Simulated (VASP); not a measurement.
Set up this calculation in VASP 6.6.1, as the native input.

```
Task                   : single point
Functional             : PBE
Dispersion             : D3(BJ)
Potentials or basis    : VASP PAW PBE potentials, release 64 (La, Se, I)
Cutoff                 : 520 eV
k mesh                 : 9 × 9 × 1
Occupations            : gaussian, width 0.02 eV
Spin                   : no spin polarisation
Dipole correction      : yes
Further INCAR settings : ALGO = Fast; EDIFF = 1e-06; NBANDS = 19
```

The structure of LaSeI lies in POSCAR:

```
LaSeI
1.0
    4.3057736016      0.0000000000      0.0000000000
   -2.1528868008      3.7289093219      0.0000000000
    0.0000000000      0.0000000000     32.0000000000
La Se I
1 1 1
Direct
    0.0000000000      0.0000000000      0.5080596049
    0.3333333333      0.6666666667      0.5546750743
    0.3333333333      0.6666666667      0.4372653209
```

The cell was built by a generator and needn't be a form met in nature.

The input as run:

INCAR

```
PREC = Accurate
ENCUT = 520
EDIFF = 1E-6
ISMEAR = 0
SIGMA = 0.02
LREAL = False
LASPH = True
NELM = 60
ALGO = Fast
ISIF = 2
LWAVE = False
LCHARG = False
LDIPOL = True
IDIPOL = 3
DIPOL = 0.5 0.5 0.500
GGA = PE
IVDW = 12
NBANDS = 19
```

KPOINTS

```
regular mesh
0
Gamma
  9 9 1
```

Potentials or basis: VASP PAW PBE potentials, release 64 (La, Se, I).

Launch:

```sh
$ cat potpaw_PBE.64/La/POTCAR potpaw_PBE.64/Se/POTCAR potpaw_PBE.64/I/POTCAR > POTCAR
$ mpirun -np 1 vasp_std > vasp.out
```

It gave:

* Largest force: 0.009 eV/Å
* Band gap on the k mesh: 2.40 eV, direct
* Dispersion energy per atom: -0.225 eV

Caveat: spin-orbit coupling is left out, which moves the levels of the heavy elements.

Run time: 5.2 min on 1 thread of Intel(R) Xeon(R) 6975P-C (Granite Rapids), on a shared host, peak memory 0.68 GiB.
